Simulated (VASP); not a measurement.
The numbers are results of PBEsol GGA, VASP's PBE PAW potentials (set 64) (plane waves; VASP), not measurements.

A VASP calculation is set up with these files.

File POSCAR:
```
ZnS
1.0
  1.8294289420  -3.1686638289   0.0000000000
  1.8294289420   3.1686638289   0.0000000000
  0.0000000000   0.0000000000   6.0133961724
Zn S
2 2
Direct
  0.6666670000   0.3333330000   0.5006648650
  0.3333330000   0.6666670000   0.0006648650
  0.6666670000   0.3333330000   0.8743351350
  0.3333330000   0.6666670000   0.3743351350
```

File KPOINTS:
```
Regular mesh
0
Gamma
7 7 4
```

INCAR:
```
SYSTEM=ZnS
PREC=Accurate; ENCUT=500; LREAL=.FALSE.
LASPH=.TRUE.
EDIFF=1E-6; NELM=100; ALGO=Normal
LMAXMIX=4
ISMEAR=0; SIGMA=0.05
GGA=PS
IBRION=2; NSW=40; ISIF=3
EDIFFG=-0.02; PSTRESS=100
LWAVE=.FALSE.; LCHARG=.FALSE.
```

POTCAR, in this order: Zn S (PBE.64 set). Program: vasp_std.

**Question.** What does the run give for the energy per atom (σ→0), volume per atom?

**Answer.** 
```yaml
energy per atom (σ→0): -3.737 eV/atom
volume_per_atom: 17.39 Å³/atom
```

File OSZICAR:
```
...
   2 F= -.10606031E+02 E0= -.10606031E+02  d E =-.978272E-04
       N       E                     dE             d eps       ncg     rms          rms(c)
DAV:   1    -0.149488173271E+02   -0.29042E-02   -0.27485E-03  1218   0.972E-01    0.960E-02
DAV:   2    -0.149486855153E+02    0.13181E-03   -0.69056E-04  1220   0.660E-01    0.384E-02
DAV:   3    -0.149486703422E+02    0.15173E-04   -0.42141E-05  1202   0.534E-02    0.185E-02
DAV:   4    -0.149486648266E+02    0.55156E-05   -0.46238E-06  1128   0.165E-02    0.868E-03
DAV:   5    -0.149486639294E+02    0.89721E-06   -0.32754E-07   576   0.199E-02
   3 F= -.10606042E+02 E0= -.10606042E+02  d E =-.109806E-03
```

The compound is ZnS in the wurtzite structure, the high-temperature form. This run relaxes it under an external pressure of 10 GPa. The F and E0 in OSZICAR therefore include the pressure–volume term (they are enthalpies), while the energy per atom above leaves it out, as do the energies in the DAV lines. Symmetry was kept, so distortions that lower it aren't found.
